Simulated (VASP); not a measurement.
All values below come from PBE GGA, VASP's PBE PAW potentials (set 64) (plane waves; VASP 6.6.1).

VASP input:

### POSCAR
```
MnAs
1.0
  1.8231376028  -3.1577664851   0.0000000000
  1.8231376028   3.1577664851   0.0000000000
  0.0000000000   0.0000000000   5.4965676819
Mn As
2 2
Direct
  0.0000000000   0.0000000000   0.5000000000
  0.0000000000   0.0000000000   0.0000000000
  0.3333330000   0.6666670000   0.2500000000
  0.6666670000   0.3333330000   0.7500000000
```

File KPOINTS:
```
Automatic mesh
0
Gamma
9 9 5
0 0 0
```

INCAR:
```
SYSTEM=MnAs
PREC=Accurate; ENCUT=400; LREAL=F
LASPH=T
EDIFF=1E-8; NELM=100; ALGO=Normal
LMAXMIX=4
ISMEAR=1; SIGMA=0.1
GGA=PE
MAGMOM=2*2.9 2*-0.1
ISPIN=2
IBRION=1; NSW=30; ISIF=2
EDIFFG=-0.001
LWAVE=F; LCHARG=F; LORBIT=10
```

POTCAR, in this order: Mn_pv As (PBE.64 set). Program: vasp_std.

**Question.** Estimate the energy per atom (σ→0) and band gap (on the k-mesh).

**Answer.** 
```json
{
  "energy per atom (σ→0)": "-7.068 eV/atom",
  "band gap (on the k-mesh)": "none (metal, semimetal or under 0.01 eV)"
}
```

File OSZICAR:
```
...
DAV:  16    -0.282732604083E+02    0.23915E-05   -0.57611E-07  3834   0.505E-03    0.175E-03
DAV:  17    -0.282732601763E+02    0.23196E-06   -0.63356E-08  3728   0.162E-03    0.612E-04
DAV:  18    -0.282732602037E+02   -0.27418E-07   -0.49752E-09  1926   0.465E-04    0.414E-04
DAV:  19    -0.282732602780E+02   -0.74247E-07   -0.26398E-09  1861   0.434E-04    0.118E-04
DAV:  20    -0.282732602959E+02   -0.17867E-07   -0.77080E-10  1836   0.190E-04    0.551E-05
DAV:  21    -0.282732603105E+02   -0.14679E-07   -0.92539E-11  1831   0.819E-05    0.300E-05
DAV:  22    -0.282732603140E+02   -0.35006E-08   -0.13743E-11  1830   0.321E-05
   1 F= -.28273260E+02 E0= -.28273560E+02  d E =-.282733E+02  mag=     5.5952
```

The compound is MnAs in the NiAs type structure. It was relaxed first, which changed the volume by -7 %. The start is the result of an earlier pass.
